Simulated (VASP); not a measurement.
```yaml
crystal:
  lattice:
    - [1.80540, -3.12704, 0.00000]
    - [1.80540, 3.12704, 0.00000]
    - [0.00000, 0.00000, 6.13020]
  atoms:
    - { symbol: Ti, position: [0.00000, 0.00000, 0.00000] }
    - { symbol: Se, position: [0.33333, 0.66667, 0.25500] }
    - { symbol: Se, position: [0.66667, 0.33333, 0.74500] }
```

All values below come from PBE GGA + U (Dudarev), VASP's PBE PAW potentials (set 64) (plane waves; VASP 6.6.1). Settings: 400 eV cut-off, 9×9×5 Γ-centred mesh, first-order Methfessel-Paxton smearing of 0.10 eV, potentials Ti_sv Se, U − J: Ti 8.00 eV.

**Question.** Give the stress tensor in GPa (positive for a compressed cell).

**Answer.** 
```
2.96  0.00  0.00
0.00  2.96  0.00
0.00  0.00  1.35
```
The pressure is its mean diagonal, 2.43 GPa.

The compound is TiSe2 in the 1T layered structure. The cell was not relaxed at this level. The run is one of a series of settings (LDAU = .TRUE., LDAUJ = 0 0, LDAUL = 2 -1, LDAUTYPE = 2, LDAUU = 8.0 0 against the base run), some of them coarse on purpose.
